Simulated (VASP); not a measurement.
Input:

```
TlCl
1.0
    3.81053     0.00000     0.00000
    0.00000     3.81053     0.00000
    0.00000     0.00000     3.81053
Tl Cl
1 1
Direct
  0.00000   0.00000   0.00000
  0.50000   0.50000   0.50000
```

These are MS2 meta-GGA, VASP's PBE PAW potentials (set 64) (plane waves; VASP) values and carry that method's errors. Numerical set-up: 520 eV cut-off, 6×6×6 Γ-centred mesh, Gaussian smearing of 0.050 eV, potentials Tl_d Cl.

Unless said otherwise, spin-orbit coupling is left out, though it shifts the bands of the heavy elements here.

Task: What does the run give for the energy per atom (σ→0), band gap (on the k-mesh) with the smallest direct gap where there is one?

Result: 
```yaml
band gap (on the k-mesh): 2.17 eV
smallest direct gap (on the k-mesh): 2.17 eV
energy per atom (σ→0): 4.355 eV/atom
```

Only differences to runs with the same potentials and settings are physical.

The compound is TlCl in the CsCl type structure. It was relaxed first. The start is the result of an earlier pass.
